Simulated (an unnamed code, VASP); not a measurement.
# H4C3 (C wire along [100], 9 atoms a period, H-terminated): VASP beside the unnamed code

Aim: how closely do two programs agree when they are given the same cell, functional and k mesh? The cell is taken from a series of runs on this material, whose earlier steps may have relaxed, scaled, displaced or heated it; both programs get it as it stands.

Method: plane waves, with VASP 6.6.1 beside it; PBE and r2SCAN, in the unnamed code.

## Step 1: The structure

The cell holds 21 atoms: 9 C and 12 H. Its edges and angles: a = 11.663 Å, b = 11.663 Å, c = 3.740 Å, α = 90.0°, β = 90.0°, γ = 90.0°. Vacuum lies along a and b. The structure's axis is c.

## Step 2: unnamed code: single point, PBE

The unnamed code runs on its PAW soft_1 files.

With cell and atoms fixed, the geometry can't cause a difference; cores, projectors, grids and the points listed under the comparison can.

input.yaml

```yaml
crystal:
  lattice:
    - [11.663, 0.0, 0.0]
    - [0.0, 11.663, 0.0]
    - [0.0, 0.0, 3.7403258565]
  atoms:
    - { symbol: C, position: [0.500011344, 0.500011344, 0.0] }
    - { symbol: H, position: [0.368565313, 0.368565313, 0.099166392] }
    - { symbol: H, position: [0.631457374, 0.631457374, 0.099166392] }
    - { symbol: C, position: [0.424844155, 0.424844155, 0.25607356] }
    - { symbol: C, position: [0.575178532, 0.575178532, 0.25607356] }
    - { symbol: H, position: [0.292533672, 0.555344939, 0.341384193] }
    - { symbol: H, position: [0.444677748, 0.707489015, 0.341384193] }
    - { symbol: H, position: [0.555344939, 0.292533672, 0.341384193] }
    - { symbol: H, position: [0.707489015, 0.444677748, 0.341384193] }
    - { symbol: C, position: [0.349530139, 0.500011344, 0.5] }
    - { symbol: C, position: [0.500011344, 0.349530139, 0.5] }
    - { symbol: C, position: [0.500011344, 0.650492548, 0.5] }
    - { symbol: C, position: [0.650492548, 0.500011344, 0.5] }
    - { symbol: H, position: [0.292533672, 0.444677748, 0.658615807] }
    - { symbol: H, position: [0.444677748, 0.292533672, 0.658615807] }
    - { symbol: H, position: [0.555344939, 0.707489015, 0.658615807] }
    - { symbol: H, position: [0.707489015, 0.555344939, 0.658615807] }
    - { symbol: C, position: [0.424844155, 0.575178532, 0.74392644] }
    - { symbol: C, position: [0.575178532, 0.424844155, 0.74392644] }
    - { symbol: H, position: [0.368565313, 0.631457374, 0.900833608] }
    - { symbol: H, position: [0.631457374, 0.368565313, 0.900833608] }
kpoints:
  mp_grid: { grid: [1, 1, 22] }
  band_path: { path: ["Γ", Z], npoints: 90 }
scf:
  occupations: { method: fermi_dirac, width: 0.05 }
hamiltonian:
  xc: pbe
  pseudopotentials: { kind: paw, paw: { folder: soft_1 } }
output:
  dos: { e_range: [-5, 4] }
  write_potential: true
  write_density: true
  volumetric_format: npy
```

The run is started by

```sh
dft run input.yaml --threads 4 --pin off --max-ram 16384MiB --backend cpu --events-out ev --progress --plain --runs-dir out
```

Numbers of over 12 decimals in the logs are rounded to 6 here.

The log of the run:

```text
Engine: dft, aarch64-unknown-linux-gnu
Pseudopotentials: kind: paw
Pseudopotential: C, paw, valence charge 4, recommended cutoff 420 eV (normal), soft_1/C.paw
Pseudopotential: H, paw, valence charge 1, recommended cutoff 420 eV (normal), soft_1/H.paw
Functional definition: PBE
  parameter kappa = 0.804
  parameter beta = 0.066725
  exchange = pbe_x(kappa = kappa, mu = beta*pi^2/3)
  correlation = pbe_c(beta = beta)
Crystal: 21 atoms, lattice volume = 508.780 Å³
Basis set: ecut = 420 eV, 10021 PW (Γ)
Bands: 45, of which v1, the nominal top of the filled ones, is band 24 counted from 1 (23 counted from 0)
Symmetry: 8 space group operations
Space group: P-42m (ITA 111), of the structure as read, at distance tolerance 8.0e-5 Å
k-points: 12 of 22
Non-local potential: C, projectors of the file, l = 0: 2, l = 1: 2, l = 2: 1
Non-local potential: H, projectors of the file, l = 0: 2, l = 1: 1
PAW form: soft (Blöchl's): semilocal exchange-correlation on the pseudo side does not see the compensation charge
PAW one-centre angular grid: C, 110 points (default); XC on 64 Gauss nodes
PAW one-centre angular grid: H, 110 points (default); XC on 64 Gauss nodes
Initial density: superposition of atomic densities (neutral atoms: chi_scale 0, normalization atom)
Initial wavefunctions: pseudopotential atomic-orbital guess
Functional: x = pbe(κ = 0.804, μ = 0.219515), c = pbe(β = 0.066725)
SCF iter   1: F=—  HF=-2461.373181 eV  |F-HF|=—  |Δ(HF+E_count)|=         —  Δρ=6.96e-2  dr2=2.93e1  ethr=3.10e-3  ⟨swp⟩=8.2  Hψ=3161  notcnv=0  defer=25
preconditioner: auto → Resta (q_TF=auto, 1.841 Å⁻¹)  ε∞=1.5  [insulator: Δε(μ)=7.924 eV  Ē_g=16.916 eV  σ=0.050 eV  W_gap=1.00  n_scr=46 (ndim 8)  ℏωp=11.4 eV  f_vac=0.632  D(μ)=0.00/eV (n_scr^D=0)  ε∞_Penn≈1.5  vacuum switching on, ρ_ref=2.1e-2 e/Å³]
SCF iter   2: F=—  HF=-2452.017518 eV  |F-HF|=—  |Δ(HF+E_count)|=    9.36e0  Δρ=3.11e-2  dr2=3.07e0  ethr=3.10e-3  ⟨swp⟩=3.8  Hψ=1287  notcnv=0  defer=180
SCF iter   3: F=—  HF=-2451.180956 eV  |F-HF|=—  |Δ(HF+E_count)|=   8.37e-1  Δρ=1.00e-2  dr2=3.91e-1  ethr=3.10e-3  ⟨swp⟩=2.0  Hψ=695  notcnv=0  defer=180
SCF iter   4: F=—  HF=-2451.088399 eV  |F-HF|=—  |Δ(HF+E_count)|=   9.26e-2  Δρ=1.57e-3  dr2=1.12e-2  ethr=8.15e-4  ⟨swp⟩=3.9  Hψ=973  notcnv=0  defer=176
SCF iter   5: F=—  HF=-2451.088622 eV  |F-HF|=—  |Δ(HF+E_count)|=   2.23e-4  Δρ=5.30e-4  dr2=1.59e-3  ethr=2.33e-5  ⟨swp⟩=2.0  Hψ=640  notcnv=0  defer=176
SCF iter   6: F=—  HF=-2451.088553 eV  |F-HF|=—  |Δ(HF+E_count)|=   6.91e-5  Δρ=1.82e-4  dr2=7.13e-5  ethr=3.32e-6  ⟨swp⟩=2.0  Hψ=609  notcnv=0  defer=176
SCF iter   7: F=—  HF=-2451.088536 eV  |F-HF|=—  |Δ(HF+E_count)|=   1.70e-5  Δρ=2.78e-5  dr2=4.63e-6  ethr=1.49e-7  ⟨swp⟩=2.0  Hψ=804  notcnv=0  defer=176
SCF iter   8: F=—  HF=-2451.088536 eV  |F-HF|=—  |Δ(HF+E_count)|=   1.25e-7  Δρ=6.87e-6  dr2=1.87e-7  ethr=9.65e-9  ⟨swp⟩=2.2  Hψ=597  notcnv=0  defer=176
SCF iter   9: F=-2451.088536 eV  HF=-2451.088536 eV  |F-HF|=5.86e-9  |Δ(HF+E_count)|=   9.79e-8  Δρ=1.12e-6  dr2=8.70e-9  ethr=2.08e-10  ⟨swp⟩=22.2  Hψ=4437  notcnv=0
SCF 1 converged in 9 iterations: F = -2451.088536 eV  dr2 = 8.70e-9
  greatest PAW one-centre occupation: 0.652 electrons in one spin orbital (limit 2), on the C atom at site 10 (counted from 0), in its partial waves of l = 0
NSCF: frozen V_eff on 91 k-points
WARN: The output density's exchange-correlation potential varies sharply where the density is thin. Do not read a vacuum level from v_tot or v_xc, or from such a field of the output density. On a cell that repeats whose density bears no net charge and no dipole along the vacuum's axis use v_es (v_loc + v_h of the components); under efield.dipole_correction with no amplitude use v_es + v_field, which holds any externa [...]
SCF converged after 9 iterations
Free energy (F): -2451.088536 eV
Harris-Foulkes:  -2451.088536 eV  (|F-HF|=5.86e-9)
Internal energy: -2451.088536 eV  (E = F + TS)
E sigma→0 (E₀):  -2451.088536 eV
Fermi energy:    -1.309063 eV
--- Per-component energies (eV) ---
  E_band       = -457.547029
  E_kinetic    = 968.970151
  E_local      = -10546.720655  (includes V_loc(G=0)·N_el)
  E_nonlocal   = 214.436964
  E_hartree    = 4825.549863
  E_xc         = -534.811640
  E_vxc        = -665.510614  (∫ρ·V_xc dr)
  E_paw        = -908.048582  (= ΣΔE_a)
  E_vpaw       = -79.802673  (= ΣTr[D̂ρ^β])
  E_aug_tail   = -0.012825  (compensation charges beyond the density's cutoff)
  E_ewald      = 3529.548188
  E_smearing   = -0.000000  (= −TS)
  E_closure    = -0.000000  (closes the sum)
  Σ components = -2451.088536   (vs F -2451.088536, Δ=0.00e0)
--- Band table (eV; the first three rows and the last of 12) ---
  k-point 0: bands = [... 20 lower, -5.6299, -4.5447, -3.4759, -3.4759, 0.8269, 1.8575, 1.8909, 1.8909, ... 17 higher]
  k-point 1: bands = [... 20 lower, -5.6261, -4.5287, -3.5055, -3.5055, 0.8523, 1.8808, 1.9098, 1.9098, ... 17 higher]
  k-point 2: bands = [... 20 lower, -5.6151, -4.4844, -3.5923, -3.5923, 0.9273, 1.9498, 1.9660, 1.9660, ... 17 higher]
  k-point 11: bands = [... 20 lower, -5.2023, -5.0737, -5.0737, -4.5441, 3.1114, 3.4477, 3.7778, 3.8794, ... 17 higher]
```

Elapsed: 46 s, on 4 threads of Arm Neoverse V1, shared host; peak memory 1.4 GiB.

Reading the cycles: dr2 is the Hartree energy of the density residual (eV), the measure of convergence; HF is the Harris–Foulkes estimate of the energy, which meets the free energy F at convergence.

## Step 3: VASP: single point, PBE

The same cell, functional, mesh and smearing now go to VASP, with its own data sets.

Lines of VASP's logs that name or quote its potential files are left out.

INCAR

```
SYSTEM = H4C3
PREC = Accurate
ENCUT = 520
EDIFF = 1E-06
NELM = 120
ISMEAR = -1
SIGMA = 0.05
LREAL = .FALSE.
ALGO = Normal
GGA = PE
NBANDS = 45
LORBIT = 11
LWAVE = .FALSE.
LCHARG = .FALSE.
ISIF = 2
LASPH = .TRUE.
GGA_COMPAT = .FALSE.
EFERMI = MIDGAP
KPAR = 4
```

POSCAR

```
H4C3
1.0
   11.6630000000      0.0000000000      0.0000000000
    0.0000000000     11.6630000000      0.0000000000
    0.0000000000      0.0000000000      3.7403258565
C H
9 12
Direct
    0.5000113440      0.5000113440      0.0000000000
    0.4248441555      0.4248441555      0.2560735600
    0.5751785325      0.5751785325      0.2560735600
    0.3495301395      0.5000113440      0.5000000000
    0.5000113440      0.3495301395      0.5000000000
    0.5000113440      0.6504925485      0.5000000000
    0.6504925485      0.5000113440      0.5000000000
    0.4248441555      0.5751785325      0.7439264400
    0.5751785325      0.4248441555      0.7439264400
    0.3685653135      0.3685653135      0.0991663920
    0.6314573745      0.6314573745      0.0991663920
    0.2925336725      0.5553449395      0.3413841930
    0.4446777485      0.7074890155      0.3413841930
    0.5553449395      0.2925336725      0.3413841930
    0.7074890155      0.4446777485      0.3413841930
    0.2925336725      0.4446777485      0.6586158070
    0.4446777485      0.2925336725      0.6586158070
    0.5553449395      0.7074890155      0.6586158070
    0.7074890155      0.5553449395      0.6586158070
    0.3685653135      0.6314573745      0.9008336080
    0.6314573745      0.3685653135      0.9008336080
```

KPOINTS

```
Automatic mesh
0
Gamma
1 1 22
0 0 0
```

PAW data sets: C and H (PBE family, release 64).

The run is started by

```sh
mpirun -np 4 vasp_std
```

The log of the run:

```text
[banner, memory and clock lines left out]
running    4 mpi-ranks, on    1 nodes
 distrk:  each k-point on    1 cores,    4 groups
 distr:  one band on    1 cores,    1 groups

 POSCAR found type information on POSCAR C H
 POSCAR found :  2 types and      21 ions
|                                                                             |
|               ----> ADVICE to this user running VASP <----                  |
|                                                                             |
|     You have a (more or less) 'large supercell' and for larger cells it     |
|     might be more efficient to use real-space projection operators.         |
|     Therefore, try LREAL= Auto in the INCAR file.                           |
|     Mind: For very accurate calculation, you might also keep the            |
|     reciprocal projection scheme (i.e. LREAL=.FALSE.).                      |
|                                                                             |

 LDA part: xc-table for (Slater+PW92), standard interpolation
 POSCAR, INCAR and KPOINTS ok, starting setup
 FFT: planning ... GRIDC
 FFT: planning ... GRID_SOFT
 FFT: planning ... GRID
 WAVECAR not read
 entering main loop
       N       E                     dE             d eps       ncg     rms          rms(c)
DAV:   1     0.319791290848E+03    0.31979E+03   -0.16953E+04  1088   0.798E+02
DAV:   2    -0.786351971691E+02   -0.39843E+03   -0.36890E+03  1580   0.193E+02
DAV:   3    -0.134985915196E+03   -0.56351E+02   -0.55928E+02  1480   0.757E+01
DAV:   4    -0.136715866227E+03   -0.17300E+01   -0.17246E+01  1488   0.165E+01
DAV:   5    -0.136768754641E+03   -0.52888E-01   -0.52838E-01  1584   0.270E+00    0.170E+01
DAV:   6    -0.128479267056E+03    0.82895E+01   -0.87775E+00  1368   0.106E+01    0.920E+00
DAV:   7    -0.126215131741E+03    0.22641E+01   -0.52010E+00  1408   0.787E+00    0.384E+00
DAV:   8    -0.125874251129E+03    0.34088E+00   -0.58112E-01  1440   0.294E+00    0.679E-01
DAV:   9    -0.125824931939E+03    0.49319E-01   -0.12217E-01  1363   0.133E+00    0.456E-01
DAV:  10    -0.125789416586E+03    0.35515E-01   -0.37935E-02  1358   0.703E-01    0.294E-01
DAV:  11    -0.125783675323E+03    0.57413E-02   -0.41562E-03  1392   0.307E-01    0.242E-01
DAV:  12    -0.125780976295E+03    0.26990E-02   -0.21426E-02  1197   0.533E-01    0.121E-01
DAV:  13    -0.125785526141E+03   -0.45498E-02   -0.28958E-03  1272   0.245E-01    0.688E-02
DAV:  14    -0.125791332702E+03   -0.58066E-02   -0.18409E-03  1255   0.139E-01    0.377E-02
DAV:  15    -0.125794737643E+03   -0.34049E-02   -0.26041E-04  1267   0.662E-02    0.249E-02
DAV:  16    -0.125796452906E+03   -0.17153E-02   -0.13970E-04  1263   0.391E-02    0.109E-02
DAV:  17    -0.125797302569E+03   -0.84966E-03   -0.77761E-05  1276   0.277E-02    0.921E-03
DAV:  18    -0.125797505145E+03   -0.20258E-03   -0.23988E-05  1246   0.144E-02    0.415E-03
DAV:  19    -0.125797562124E+03   -0.56978E-04   -0.78213E-06  1230   0.770E-03    0.147E-03
DAV:  20    -0.125797566841E+03   -0.47178E-05   -0.52545E-07  1051   0.274E-03    0.429E-04
DAV:  21    -0.125797567568E+03   -0.72675E-06   -0.22505E-07   933   0.151E-03
   1 F= -.12579757E+03 E0= -.12579757E+03  d E =-.100161E-18
```

OUTCAR, selected parts (step 3):

```text
ion  position               nearest neighbor table
   1  0.500  0.500  0.000-   3 1.57   8 1.57   9 1.57   2 1.57
   2  0.425  0.425  0.256-  10 1.10   5 1.54   4 1.54   1 1.57
   3  0.575  0.575  0.256-  11 1.10   7 1.54   6 1.54   1 1.57
   4  0.350  0.500  0.500-  12 1.10  16 1.10   8 1.54   2 1.54
   5  0.500  0.350  0.500-  14 1.10  17 1.10   9 1.54   2 1.54
   6  0.500  0.650  0.500-  13 1.10  18 1.10   3 1.54   8 1.54
   7  0.650  0.500  0.500-  15 1.10  19 1.10   3 1.54   9 1.54
   8  0.425  0.575  0.744-  20 1.10   4 1.54   6 1.54   1 1.57
   9  0.575  0.425  0.744-  21 1.10   5 1.54   7 1.54   1 1.57
  10  0.369  0.369  0.099-   2 1.10
  11  0.631  0.631  0.099-   3 1.10
  12  0.293  0.555  0.341-   4 1.10
  13  0.445  0.707  0.341-   6 1.10
  14  0.555  0.293  0.341-   5 1.10
  15  0.707  0.445  0.341-   7 1.10
  16  0.293  0.445  0.659-   4 1.10
  17  0.445  0.293  0.659-   5 1.10
  18  0.555  0.707  0.659-   6 1.10
  19  0.707  0.555  0.659-   7 1.10
  20  0.369  0.631  0.901-   8 1.10
  21  0.631  0.369  0.901-   9 1.10

  LATTYP: Found a simple tetragonal cell.
 ALAT       =    11.6630000000
 C/A-ratio  =     0.3207001506

 Subroutine GETGRP returns: Found  8 space group operations
 (whereof  2 operations were pure point group operations)

The static configuration has the point symmetry C_1h.
 The point group associated with its full space group is D_2d.

 Found     12 irreducible k-points:

   k-points           NKPTS =     12   k-points in BZ     NKDIM =     12   number of bands    NBANDS=     45

   dimension x,y,z NGX =    90 NGY =   90 NGZ =   28
   dimension x,y,z NGXF=   180 NGYF=  180 NGZF=   56

   ENCUT  =  520.0 eV  38.22 Ry    6.18 a.u.  21.69 21.69  6.95*2*pi/ulx,y,z

   NELECT =      48.0000    total number of electrons

 k-points in reciprocal lattice and weights: Automatic mesh
   0.00000000  0.00000000  0.00000000       0.045
   0.00000000  0.00000000  0.04545455       0.091
   0.00000000  0.00000000  0.09090909       0.091
   0.00000000  0.00000000  0.13636364       0.091
   0.00000000  0.00000000  0.18181818       0.091
   0.00000000  0.00000000  0.22727273       0.091
   0.00000000  0.00000000  0.27272727       0.091
   0.00000000  0.00000000  0.31818182       0.091
   0.00000000  0.00000000  0.36363636       0.091
   0.00000000  0.00000000  0.40909091       0.091
   0.00000000  0.00000000  0.45454545       0.091
   0.00000000  0.00000000  0.50000000       0.045

 average (electrostatic) potential at core
       1 -56.7523       2 -56.5984       3 -56.5984       4 -56.4685       5 -56.4685
       6 -56.4685       7 -56.4685       8 -56.5984       9 -56.5984      10 -39.7382
      11 -39.7382      12 -39.7640      13 -39.7640      14 -39.7640      15 -39.7640
      16 -39.7640      17 -39.7640      18 -39.7640      19 -39.7640      20 -39.7382
      21 -39.7382

 E-fermi :  -1.7421

 k-point     1 :       0.0000    0.0000    0.0000
  band No.  band energies     occupation
    ...
     20      -6.1178      2.00000
     21      -6.0461      2.00000
     22      -4.9625      2.00000
     23      -3.8941      2.00000
     24      -3.8941      2.00000
     25       0.4100      0.00000
     26       1.4416      0.00000
     27       1.4729      0.00000
     28       1.4729      0.00000
     29       1.6506      0.00000
    ...

 k-point     2 :       0.0000    0.0000    0.0455
  band No.  band energies     occupation
    ...
     20      -6.1122      2.00000
     21      -6.0424      2.00000
     22      -4.9464      2.00000
     23      -3.9238      2.00000
     24      -3.9238      2.00000
     25       0.4354      0.00000
     26       1.4650      0.00000
     27       1.4917      0.00000
     28       1.4917      0.00000
     29       1.6682      0.00000
    ...

 k-point     3 :       0.0000    0.0000    0.0909
  band No.  band energies     occupation
    ...
     20      -6.0965      2.00000
     21      -6.0314      2.00000
     22      -4.9022      2.00000
     23      -4.0107      2.00000
     24      -4.0107      2.00000
     25       0.5105      0.00000
     26       1.5340      0.00000
     27       1.5480      0.00000
     28       1.5480      0.00000
     29       1.7208      0.00000
    ...

  Total        0.0767170      0.0767170      0.1467671      0.0000000      0.0000000      0.0000000
  in kB        0.2415863      0.2415863      0.4621781      0.0000000      0.0000000      0.0000000
  external PRESSURE =       0.3151169 kB  Pullay stress =       0.0000000 kB

  energy-cutoff  :      520.00
  volume of cell :      508.78
      direct lattice vectors                 reciprocal lattice vectors
    11.663000000  0.000000000  0.000000000     0.085741233  0.000000000  0.000000000
     0.000000000 11.663000000  0.000000000     0.000000000  0.085741233  0.000000000
     0.000000000  0.000000000  3.740325857     0.000000000  0.000000000  0.267356385

 POSITION                                       TOTAL-FORCE (eV/Angst)
 -----------------------------------------------------------------------------------
      5.83163      5.83163      0.00000        -0.000000     -0.000000      0.000000
      4.95496      4.95496      0.95780         0.000809      0.000809     -0.006344
      6.70831      6.70831      0.95780        -0.000809     -0.000809     -0.006344
      4.07657      5.83163      1.87016        -0.008108     -0.000000      0.000000
      5.83163      4.07657      1.87016        -0.000000     -0.008108      0.000000
      5.83163      7.58669      1.87016        -0.000000      0.008108      0.000000
      7.58669      5.83163      1.87016         0.008108     -0.000000      0.000000
      4.95496      6.70831      2.78253         0.000809     -0.000809      0.006344
      6.70831      4.95496      2.78253        -0.000809      0.000809      0.006344
      4.29858      4.29858      0.37091        -0.017889     -0.017889     -0.015842
      7.36469      7.36469      0.37091         0.017889      0.017889     -0.015842
      3.41182      6.47699      1.27689        -0.015137      0.017544     -0.014677
      5.18628      8.25144      1.27689        -0.017544      0.015137     -0.014677
      6.47699      3.41182      1.27689         0.017544     -0.015137     -0.014677
      8.25144      5.18628      1.27689         0.015137     -0.017544     -0.014677
      3.41182      5.18628      2.46344        -0.015137     -0.017544      0.014677
      5.18628      3.41182      2.46344        -0.017544     -0.015137      0.014677
      6.47699      8.25144      2.46344         0.017544      0.015137      0.014677
      8.25144      6.47699      2.46344         0.015137      0.017544      0.014677
      4.29858      7.36469      3.36941        -0.017889      0.017889      0.015842
      7.36469      4.29858      3.36941         0.017889     -0.017889      0.015842
 -----------------------------------------------------------------------------------
    total drift:                               -0.000000     -0.000000     -0.000000

  FREE ENERGIE OF THE ION-ELECTRON SYSTEM (eV)
  ---------------------------------------------------
  free  energy   TOTEN  =      -125.7975675681 eV

  energy  without entropy=     -125.7975675681  energy(sigma->0) =     -125.79756757

 total charge
# of ion       s       p       d       tot
------------------------------------------
    1        0.819   1.692   0.000   2.511
    2        0.828   1.741   0.000   2.570
    3        0.828   1.741   0.000   2.570
    4        0.836   1.769   0.000   2.605
    5        0.836   1.769   0.000   2.605
    6        0.836   1.769   0.000   2.605
    7        0.836   1.769   0.000   2.605
    8        0.828   1.741   0.000   2.570
    9        0.828   1.741   0.000   2.570
   10        0.657   0.045   0.000   0.702
   11        0.657   0.045   0.000   0.702
   12        0.651   0.044   0.000   0.694
   13        0.651   0.044   0.000   0.694
   14        0.651   0.044   0.000   0.694
   15        0.651   0.044   0.000   0.694
   16        0.651   0.044   0.000   0.694
   17        0.651   0.044   0.000   0.694
   18        0.651   0.044   0.000   0.694
   19        0.651   0.044   0.000   0.694
   20        0.657   0.045   0.000   0.702
   21        0.657   0.045   0.000   0.702
--------------------------------------------------
tot         15.312  16.258   0.000  31.570

[... 3 further parts left out ...]
```

## Step 4: Differences

Known differences besides the potentials themselves: the cutoff is 420 eV in the unnamed code and 520 eV in VASP. Total energies have different zeros and are not compared.

The two programs side by side:

| quantity | unnamed code | VASP | difference |
| --- | --- | --- | --- |
| gap on the k mesh (eV) | 4.303 | 4.304 | -0.001 |

A gap on the mesh is an upper bound, since the band edges may lie between its points.

(Continued in part 2 of 2.)

[Lines on the potential files, build, host, timing and source positions are cut from VASP's logs without a mark.]

[Logs are printed without paths, hosts, clocks, repeated set-up lines and the standing remarks that a program may print on its own settings, such as how far it seeks lower states.]

[Hosts, paths, dates, database ids (printed as entryN), source tags and the programs' standing remarks are cut or masked in the printed files.]

[VASP runs that did not converge can be left out without a line of their own.]
